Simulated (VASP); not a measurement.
# BI₃: constrained RPA: how the levels kept from screening move one pair's Coulomb integrals

BI₃, molecule in box, 4 atoms in the cell. PBE, constrained RPA for the effective Coulomb interaction; PAW potentials I_GW, B_GW (PBE set).

Room added around the molecule (Å): 8; Target states: HOMO and LUMO; Empty bands asked for: 387; Cutoff of the response function (eV): 80.

## Input

INCAR.step1:
```
ENCUT = 420 ; PREC = Accurate
ISMEAR = -1 ; SIGMA = 0.02
LASPH = True ; EDIFF = 1E-7
GGA = PE ; ALGO = Normal
NELM = 150 ; LWAVE = True
LCHARG = False
```

INCAR.step2, as INCAR.step1 but for:
```
- NELM = 150
+ NELM = 40
+ NELMIN = 12
+ NBANDS = 399
+ LOPTICS = True
```

INCAR.step3:
```
ENCUT = 420 ; PREC = Accurate
ISMEAR = -1 ; SIGMA = 0.02
LASPH = True ; GGA = PE
ALGO = CRPA ; NBANDS = 400
ENCUTGW = 80 ; PRECFOCK = Fast
LOCALIZED_BASIS = BLOCH ; LWAVE = False
LCHARG = False ; NTARGET_STATES = 12 13
```

INCAR.step4, as INCAR.step3 but for:
```
+ NCRPA_BANDS = 12 13
```

INCAR.step5 to INCAR.step6 change the same tag again: NCRPA_BANDS = 10 11 12 13 14, 10 11 12 13 14 15.

KPOINTS:
```
k-points
0
Gamma
  1 1 1
```

POSCAR:
```
BI3
1.0
   11.1900000000      0.0000000000      0.0000000000
    0.0000000000     10.2600000000      0.0000000000
    0.0000000000      0.0000000000     11.2200000000
I B
3 1
Direct
    0.3576720300      0.4590448300      0.6433199700
    0.6423279700      0.3897368400      0.4966265600
    0.4275558600      0.6102631600      0.3566800300
    0.4758489700      0.4863450300      0.4988725500
```

Commands (each step's output is kept before the next begins):
```
cat potpaw_PBE.64/I_GW/POTCAR potpaw_PBE.64/B_GW/POTCAR > POTCAR
cp INCAR.step1 INCAR
mpirun -np 4 vasp_std > vasp.out
cp INCAR.step2 INCAR
mpirun -np 4 vasp_std > vasp.out
cp INCAR.step3 INCAR
mpirun -np 4 vasp_std > vasp.out
rm WFULL*.tmp
cp INCAR.step4 INCAR
mpirun -np 4 vasp_std > vasp.out
rm WFULL*.tmp
cp INCAR.step5 INCAR
mpirun -np 4 vasp_std > vasp.out
rm WFULL*.tmp
cp INCAR.step6 INCAR
mpirun -np 4 vasp_std > vasp.out
```

## Result

- Smallest screened Coulomb mean in the table (eV): 5.10
- Largest (eV): 5.15

The same integrals with different levels kept from screening:

| Transitions left out of the screening | Number of target states | Screened Coulomb mean (eV) | Screened exchange between states (eV) | Bare exchange between states (eV) |
|---|---|---|---|---|
| nothing | 2 | 5.10 | 0.06 | 0.08 |
| HOMO and LUMO (bands 12 to 13) | 2 | 5.10 | 0.06 | 0.08 |
| HOMO-2 to LUMO+1 (bands 10 to 14) | 2 | 5.15 | 0.06 | 0.08 |
| HOMO-2 to LUMO+2 (bands 10 to 15) | 2 | 5.15 | 0.06 | 0.08 |

Target levels:

| Band | Energy (eV) | Occupation |
|---|---|---|
| 12 | -5.39 | 1.00 |
| 13 | -2.37 | 0.00 |

VASP 6.6.1 took 272 s on 4 cores (AMD EPYC 7R43 (Zen 3)), a shared host.
